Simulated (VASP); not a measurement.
# Si (Fd-3m) in VASP: notebook

Runs on Si. Level: PBE. Tasks: relaxation of cell and atoms.

Everything below comes from runs of VASP 6.6.1. Logs are shortened: lines on timing, memory, paths and dates and some standing lists are left out, and cuts for length are marked.

**1. Starting point**

The structure is cubic, space group Fd-3m (No. 227). The conventional cell has a = 4.790 Å, b = 4.790 Å, c = 4.790 Å, α = 90.00°, β = 90.00°, γ = 90.00°. Si (site symmetry -43m) is surrounded by 4 Si at 2.07 Å.

**2. Relaxation of cell and atoms, PBE, target pressure 26 GPa, at which the enthalpy is minimised**

File INCAR:

```
ALGO = Normal ; EDIFF = 1E-6
EDIFFG = -0.005 ; ENCUT = 600
GGA = PE ; IBRION = 2
ISIF = 3 ; ISMEAR = -1
LASPH = T ; LCHARG = F
LREAL = F ; LWAVE = F
NELM = 100 ; NSW = 60
PREC = Accurate ; PSTRESS = 260.0
SIGMA = 0.1
```

File KPOINTS:

```
k-points
0
Gamma
  13 13 13
```

File POSCAR:

```
Si
1.0
    0.0000000000      2.3948902630      2.3948902630
    2.3948902630      0.0000000000      2.3948902630
    2.3948902630      2.3948902630      0.0000000000
Si
2
Direct
   -0.1250000000     -0.1250000000     -0.1250000000
    0.1250000000      0.1250000000      0.1250000000
```

Potentials or basis: VASP PAW PBE potentials, release 64 (Si).

Run with:

```
$ cat potpaw_PBE.64/Si/POTCAR > POTCAR
$ mpirun -np 1 vasp_std > vasp.out
```

OUTCAR:

```text
EDIFF = 1E-6
   EDIFFG = -0.005
   ENCUT = 600
   GGA = PE
   IBRION = 2
   ISIF = 3
   ISMEAR = -1
   LASPH = T
   LREAL = F
   NELM = 100
   NSW = 60
   PREC = Accurate
   PSTRESS = 260.0

 ion  position               nearest neighbor table
   1  0.875  0.875  0.875-   2 2.07   2 2.07   2 2.07   2 2.07
   2  0.125  0.125  0.125-   1 2.07   1 2.07   1 2.07   1 2.07

  LATTYP: Found a face centered cubic cell.
 ALAT       =     4.7897805260

  Lattice vectors:

 A1 = (   0.0000000000,   2.3948902630,   2.3948902630)
 A2 = (   2.3948902630,   0.0000000000,   2.3948902630)
 A3 = (   2.3948902630,   2.3948902630,   0.0000000000)

Analysis of symmetry for initial positions (statically):
=====================================================================
 Subroutine PRICEL returns:
 Original cell was already a primitive cell.

 Routine SETGRP: Setting up the symmetry group for a
 face centered cubic supercell.

 Subroutine GETGRP returns: Found 48 space group operations
 (whereof 12 operations were pure point group operations)
 out of a pool of 48 trial point group operations.

The static configuration has the point symmetry D_3d.
 The point group associated with its full space group is O_h .

Analysis of symmetry for dynamics (positions and initial velocities):
=====================================================================
 Subroutine PRICEL returns:
 Original cell was already a primitive cell.

 Routine SETGRP: Setting up the symmetry group for a
 face centered cubic supercell.

 Subroutine GETGRP returns: Found 48 space group operations
 (whereof 12 operations were pure point group operations)
 out of a pool of 48 trial point group operations.

The dynamic configuration has the point symmetry D_3d.
 The point group associated with its full space group is O_h .

 Subroutine INISYM returns: Found 48 space group operations
 (whereof 12 operations are pure point group operations),
 and found     1 'primitive' translations

----------------------------------------------------------------------------------------

                                     Primitive cell

  volume of cell :      27.4718

  direct lattice vectors                    reciprocal lattice vectors
     0.000000000  2.394890263  2.394890263    -0.208777833  0.208777833  0.208777833
     2.394890263  0.000000000  2.394890263     0.208777833 -0.208777833  0.208777833
     2.394890263  2.394890263  0.000000000     0.208777833  0.208777833 -0.208777833

  length of vectors
     3.386886290  3.386886290  3.386886290     0.361613815  0.361613815  0.361613815

  position of ions in fractional coordinates (direct lattice)
     0.875000000  0.875000000  0.875000000
     0.125000000  0.125000000  0.125000000

  ion indices of the primitive-cell ions
   primitive index   ion index
                 1           1
                 2           2

----------------------------------------------------------------------------------------

 KPOINTS: k-points

Automatic generation of k-mesh.
 Grid dimensions read from file:
 generate k-points for:   13   13   13

 Generating k-lattice:

  Cartesian coordinates                     Fractional coordinates (reciprocal lattice)
    -0.016059833  0.016059833  0.016059833     0.076923077  0.000000000  0.000000000
     0.016059833 -0.016059833  0.016059833     0.000000000  0.076923077  0.000000000
     0.016059833  0.016059833 -0.016059833     0.000000000  0.000000000  0.076923077

  Length of vectors
     0.027816447  0.027816447  0.027816447

  Shift w.r.t. Gamma in fractional coordinates (k-lattice)
     0.000000000  0.000000000  0.000000000

 Subroutine IBZKPT returns following result:
 ===========================================

 Found     84 irreducible k-points:

 Following reciprocal coordinates:
            Coordinates               Weight
  0.000000  0.000000  0.000000      1.000000
  0.076923  0.000000  0.000000      8.000000
  0.153846  0.000000  0.000000      8.000000
  0.230769  0.000000  0.000000      8.000000
  0.307692  0.000000  0.000000      8.000000
  0.384615  0.000000  0.000000      8.000000
[... 16 lines left out ...]
  0.384615  0.153846  0.000000     24.000000
  0.461538  0.153846  0.000000     24.000000
 [... further k-points ...]
   k-points           NKPTS =     84   k-points in BZ     NKDIM =     84   number of bands    NBANDS=      8
   number of dos      NEDOS =    301   number of ions     NIONS =      2
   total plane-waves  NPLWV =  21952
   dimension x,y,z NGX =    28 NGY =   28 NGZ =   28
   dimension x,y,z NGXF=    56 NGYF=   56 NGZF=   56
   ions per type =               2
   NGX,Y,Z   is equivalent  to a cutoff of  13.74, 13.74, 13.74 a.u.
   NGXF,Y,Z  is equivalent  to a cutoff of  27.49, 27.49, 27.49 a.u.
 SYSTEM =  unknown system
   PREC   = accura    normal or accurate (medium, high low for compatibility)
   ISTART =      0    job   : 0-new  1-cont  2-samecut
   ICHARG =      2    charge: 1-file 2-atom 10-const
   ISPIN  =      1    spin polarized calculation?
   LNONCOLLINEAR =      F non collinear calculations
   LSORBIT =      F    spin-orbit coupling
   LASPH  =      T    aspherical Exc in radial PAW
   ENCUT  =  600.0 eV  44.10 Ry    6.64 a.u.   6.76  6.76  6.76*2*pi/ulx,y,z
   NELM   =    100;   NELMIN=  2; NELMDL= -5     # of ELM steps
   EDIFF  = 0.1E-05   stopping-criterion for ELM
   LREAL  =      F    real-space projection
   EDIFFG = -.5E-02   stopping-criterion for IOM
   NSW    =     60    number of steps for IOM
   IBRION =      2    ionic relax: 0-MD 1-quasi-New 2-CG
   NFREE  =      1    steps in history (QN), initial steepest desc. (CG)
   ISIF   =      3    stress and relaxation
   ISYM   =      2    0-nonsym 1-usesym 2-fastsym
   POTIM  = 0.5000    time-step for ionic-motion
   TEBEG  =    0.0;   TEEND  =   0.0 temperature during run
   PSTRESS=  260.0 pullay stress
   NELECT =       8.0000    total number of electrons
   NUPDOWN=      -1.0000    fix difference up-down
   EMIN   =  10.00;   EMAX   =-10.00  energy-range for DOS
   EFERMI =   0.00;   METHOD = LEGACY
   ISMEAR =    -1;   SIGMA  =   0.10  broadening in eV -4-tet -1-fermi 0-gaus
   EFERMI_NEDOS =   21; number of points for ismear=-14 and -15
   IALGO  =     38    algorithm
   IMIX   =      4    mixing-type and parameters
     AMIX     =   0.40;   BMIX     =  1.00
     AMIX_MAG =   1.60;   BMIX_MAG =  1.00
  volume/ion in A,a.u.               =      13.74        92.69
  Fermi-wavevector in a.u.,A,eV,Ry     =   1.085115  2.050571 16.020522  1.177475
  Thomas-Fermi vector in A             =   2.221221
   LORBIT       =      0    0 simple, 1 ext, 2 COOP (PROOUT), +10 PAW based schemes
   GGA     = PE    functional components
   LHFCALC =     F    Hartree Fock is set to
   AEXX    =    0.0000 exact exchange contribution
   IVDW    =     0    specifies the selected vdW correction
   LEPSILON=     F    determine dielectric tensor
   LRPA    =     F    only Hartree local field effects (RPA)
 conjugate gradient relaxation of ions
 non-spin polarized calculation
  energy-cutoff  :      600.00
  volume of cell :       27.47
 maximum number of plane-waves:       941
   NGX = 13   NGY = 13   NGZ = 13

--------------------------------------- Ionic step        1  -------------------------------------------

 number of electron       8.0000000 magnetization

 Free energy of the ion-electron system (eV)
  ---------------------------------------------------
  ext. energy  EPLUGINS =         0.00000000
  ---------------------------------------------------
  free energy    TOTEN  =        -8.47257614 eV

  energy without entropy =       -8.46438071  energy(sigma->0) =       -8.46847843

 E-fermi :  10.1402     XC(G=0): -10.9635

 val. band max:       10.1020183708   @ k =   0.3846   0.3846   0.0000
 cond. band min:      10.1645380997   @ k =   0.0769   0.0000   0.0000
 fundamental gap:      0.0625197288
 Fermi energy:        10.1402353294

 k-point     1 :       0.0000    0.0000    0.0000
  band No.  band energies     occupation
      1      -4.6521      2.00000
      2      10.3486      0.22143
      3      10.3486      0.22143
      4      10.3486      0.22143
      5      12.9747      0.00000
      6      12.9747      0.00000
      7      12.9747      0.00000
      8      18.1262      0.00000
[... 631 lines left out ...]
  FREE ENERGIE OF THE ION-ELECTRON SYSTEM (eV)
  ---------------------------------------------------
  free  energy   TOTEN  =       -10.4725440811 eV

  energy  without entropy=      -10.4702614152  energy(sigma->0) =      -10.47140275

  enthalpy is  TOTEN    =        -4.8806854380 eV   P V=        5.5918586432

[... ionic steps 4 to 15 ...]

--------------------------------------- Ionic step       16  -------------------------------------------

 number of electron       8.0000001 magnetization

------------------------ aborting loop because EDIFF is reached ----------------------------------------

  FORCE on cell =-STRESS in cart. coord.  units (eV):
  Direction    XX          YY          ZZ          XY          YZ          ZX
  --------------------------------------------------------------------------------------
  -------------------------------------------------------------------------------------
  Total        5.4691304      5.4691304      5.4691304      0.0000000     -0.0000000      0.0000000
  in kB      260.4995808    260.4995808    260.4995808      0.0000000     -0.0000000      0.0000000
  external PRESSURE =       0.4995808 kB  Pullay stress =     260.0000000 kB
[... 61 lines left out ...]
  enthalpy is  TOTEN    =        -4.8916990914 eV   P V=        5.4587015121

--------------------------------------- Ionic step       18  -------------------------------------------

 number of electron       8.0000001 magnetization

 Free energy of the ion-electron system (eV)
  ---------------------------------------------------
  ext. energy  EPLUGINS =         0.00000000
  ---------------------------------------------------
  free energy    TOTEN  =       -10.35052018 eV

  energy without entropy =      -10.34780404  energy(sigma->0) =      -10.34916211

 E-fermi :   7.8252     XC(G=0): -10.1077

 val. band max:        7.7337745327   @ k =   0.0000   0.0000   0.0000
 cond. band min:       7.9503058928   @ k =   0.4615   0.4615   0.0000
 fundamental gap:      0.2165313601
 Fermi energy:         7.8252312544

 k-point     1 :       0.0000    0.0000    0.0000
  band No.  band energies     occupation
      1      -5.5169      2.00000
      2       7.7338      1.42787
      3       7.7338      1.42787
      4       7.7338      1.42787
      5      10.3510      0.00000
      6      10.3510      0.00000
      7      10.3510      0.00000
      8      13.2280      0.00000
[... 282 lines left out ...]
  FREE ENERGIE OF THE ION-ELECTRON SYSTEM (eV)
  ---------------------------------------------------
  free  energy   TOTEN  =       -10.3505201799 eV

  energy  without entropy=      -10.3478040431  energy(sigma->0) =      -10.34916211

  enthalpy is  TOTEN    =        -4.8916992799 eV   P V=        5.4588209000

 reached required accuracy - stopping structural energy minimisation
```

Wall time 45 s (1 thread of Intel Xeon 6975P-C (Granite Rapids), shared host); peak memory 0.15 GiB.

What came out:

```yaml
Free_energy: -10.3505 eV
Relaxed_volume: 16.82 Å³/atom
Relaxed_cell: a = 3.623 Å, b = 3.623 Å, c = 3.623 Å, α = 60.00°, β = 60.00°, γ = 60.00°
Space_group_after_relaxing_to_0.05_Å: Fd-3m (No. 227)
Energy_change_on_relaxing_the_enthalpy_is_what_falls: -939.0 meV/atom
Ionic_steps: 18
Pressure_after_relaxing: 26.0 GPa
Band_gap_on_the_k_mesh: 0.22 eV, indirect (least direct gap 2.62 eV)
```

The path:
```tsv
step	energy change (eV)	largest force (eV/Å)	pressure (GPa)	volume (Å³)
1	0.0000	0.0000	78.72	27.47
2	-2.0106	0.0000	-11.16	49.65
3	-2.0000	0.0000	21.74	34.46
4	-1.8993	0.0000	25.31	33.77
5	-1.8777	0.0000	26.05	33.64
6	-1.8777	0.0000	26.05	33.64
7	-1.8777	0.0000	26.05	33.64
8	-1.8777	0.0000	26.05	33.64
9	-1.8777	0.0000	26.05	33.64
10	-1.8777	0.0000	26.05	33.64
11	-1.8777	0.0000	26.05	33.64
12	-1.8777	0.0000	26.05	33.64
13	-1.8777	0.0000	26.05	33.64
14	-1.8777	0.0000	26.05	33.64
15	-1.8777	0.0000	26.05	33.64
16	-1.8778	0.0000	26.05	33.64
17	-1.8778	0.0000	26.05	33.64
18	-1.8779	0.0000	26.04	33.64
```

Final structure:
```
Si
1.0
     0.00000    2.56214    2.56214
     2.56214    0.00000    2.56214
     2.56214    2.56214    0.00000
Si
2
Direct
  0.87500 0.87500 0.87500
  0.12500 0.12500 0.12500
```

Levels at points of the mesh, in eV from the valence-band top:
```
           k point  band 2  band 3  band 4  band 5  band 6  band 7
(0.00, 0.00, 0.00)    0.00    0.00    0.00    2.62    2.62    2.62
```

Caveat: the cell is relaxed towards a set pressure, so the enthalpy falls and the energy may rise; the volume moved by over 15 % at a fixed basis, so the end points are rough; an odd mesh through Γ misses points on the zone boundary, where band edges often lie.

[end of part 1 of 2]
